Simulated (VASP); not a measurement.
All values below come from RPBE GGA, VASP's PBE PAW potentials (set 64) (plane waves; VASP 6.6.1).

Input for VASP

**KPOINTS**
```
K-points
0
Gamma
  11 11 6
0 0 0
```

File POSCAR:
```
MnAs
1
    1.8734056271    -3.2448332164    -0.0000000000
    1.8734056271     3.2448332164     0.0000000000
   -0.0000000000    -0.0000000000     5.5827799573
Mn As
2 2
Direct
  0.0000000000   0.0000000000   0.5000000000
  0.0000000000   0.0000000000   0.0000000000
  0.3333330000   0.6666670000   0.2500000000
  0.6666670000   0.3333330000   0.7500000000
```

INCAR:
```
LCHARG  =  .True.
SYSTEM  =  MnAs
EDIFF  =  1E-7   ! SCF stop (eV)
LMAXMIX  =  4   ! l cut-off of mixed one-centre charges
ISIF  =  2   ! forces and stress, cell fixed
LORBIT  =  11   ! lm-projected
ENCUT  =  520   ! plane-wave cut-off (eV)
LEFG  =  .True.
MAGMOM  =  2*3.2 2*-0.1
LASPH  =  .True.
NEDOS  =  601   ! DOS grid
LWAVE  =  .False.
ISMEAR  =  -5   ! tetrahedra, Bloechl
ALGO  =  Normal
LREAL  =  .False.   ! projection in real space or not
ISPIN  =  2
GGA  =  RP   ! RPBE
NELM  =  100   ! most electronic steps
PREC  =  Accurate
```

POTCAR, in this order: Mn_pv As (PBE.64 set). Program: vasp_std.

Problem. What will the output report for the number of irreducible k-points (NKPTS), largest plane-wave count, number of space-group operations, FFT grid (NGX, NGY, NGZ)?

Solution. 
The number of irreducible k-points (NKPTS) is 64. The largest plane-wave count comes out as 1846 and the number of space-group operations is 24. The FFT grid (NGX, NGY, NGZ) comes out as 28 × 28 × 42.

The compound is MnAs in the NiAs type structure. It was relaxed first.
